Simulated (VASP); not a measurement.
VASP runs on GaP (space group F-43m) share one base input (PBE GGA, plane waves, VASP's PBE PAW potentials (set 64)) and change the settings named in each case.

KPOINTS:
```
Automatic mesh
0
Gamma
5 5 5
0 0 0
```

### POSCAR
```
GaP
1
    0.0000000000     2.7797810000     2.7797810000
    2.7797810000     0.0000000000     2.7797810000
    2.7797810000     2.7797810000     0.0000000000
Ga P
1 1
Direct
  0.0000000000   0.0000000000   0.0000000000
  0.2500000000   0.2500000000   0.2500000000
```

INCAR:
```
SYSTEM = GaP
PREC = Accurate
ENCUT = 300
EDIFF = 1E-6
NELM = 100
ALGO = Normal
LREAL = .FALSE.
LASPH = .TRUE.
ISMEAR = 0
SIGMA = 0.01
GGA = PE
LMAXMIX = 4
LWAVE = .FALSE.
LCHARG = .FALSE.
ISIF = 2
```

POTCAR, in this order: Ga_d P (PBE.64 set). Program: vasp_std.

| change | E(σ→0) (eV/atom) | pressure (GPa) |
|---|---|---|
| base run | -4.5374 | -2.15 |
| GGA = PS | -4.9152 | [?] |
| GGA_COMPAT = .FALSE., LNONCOLLINEAR = .TRUE., LSORBIT = .TRUE., MAGMOM = 0.0 0.0 0.0 0.0 0.0 0.0, program vasp_ncl | -4.5404 | [?] |
| KPOINTS 1×1×1 Γ-centred mesh | 3.5933 | 40.31 |

Question: Some entries are withheld; supply them.

Answer: 
- GGA = PS, pressure (GPa): -4.96
- GGA_COMPAT = .FALSE., LNONCOLLINEAR = .TRUE., LSORBIT = .TRUE., MAGMOM = 0.0 0.0 0.0 0.0 0.0 0.0, program vasp_ncl, pressure (GPa): -2.25

Energies of different potentials or functionals have different zeros.  At 300 eV the pressure can carry a Pulay error.

Left out are runs that ran out of time, are held back, or changed the cell or the kind of run, fixed moments of cells without a moment, rows past the twelfth, gaps on odd meshes, pressures of charged cells and columns that move by less than the noise.

The structure comes from a computed database's GaP entry; how it stands against other phases isn't given here. The cell was not relaxed at this level, its lattice was scaled by up to 2.5 %.
